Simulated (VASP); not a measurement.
VASP ran on this input.

### INCAR
```
SYSTEM = Ag
PREC = Accurate; ENCUT = 480; LREAL = .False.
LASPH = .True.
EDIFF = 1E-7; NELM = 100; ALGO = Normal
LMAXMIX = 4
ISMEAR = 1; SIGMA = 0.1
GGA = PE
ISIF = 2
LWAVE = .False.; LCHARG = .False.
```

POSCAR:
```
Ag
1
    0.0000000000     2.0705759244     2.0809288040
    2.0705759244     0.0000000000     2.0809288040
    2.0705759244     2.0705759244     0.0000000000
Ag
1
Direct
  0.0000000000   0.0000000000   0.0000000000
```

### KPOINTS
```
K-points
0
G
 14 14 14
0 0 0
```

POTCAR, in this order: Ag (PBE.64 set). Program: vasp_std.

Task: Translate this PBE calculation to the unnamed code.

Result: One equivalent input (not run):
Unnamed-code input:
```yaml
crystal:
  lattice:
    - [0.0000000, 2.0705759, 2.0809288]
    - [2.0705759, 0.0000000, 2.0809288]
    - [2.0705759, 2.0705759, 0.0000000]
  atoms:
    - { symbol: Ag, position: [0.0000000, 0.0000000, 0.0000000] }
kpoints:
  mp_grid: { grid: [14, 14, 14] }
hamiltonian:
  xc: pbe
  pseudopotentials: { kind: paw }
scf:
  occupations: { method: methfessel_paxton, width: 0.1 }
  max_iter: 100
output: { forces: true, stress: true, eigenvalues: true }
```
What does not carry over: each code has its own PAW files, so the cut-off isn't converted (ENCUT is set for VASP's; basis.ecutwfc is left out, and the unnamed code then takes the one that its files recommend); the unnamed code stops its SCF on the density residual and VASP on the energy change (EDIFF).

The compound is Ag in the fcc structure. This cell was strained or had an atom moved on purpose.
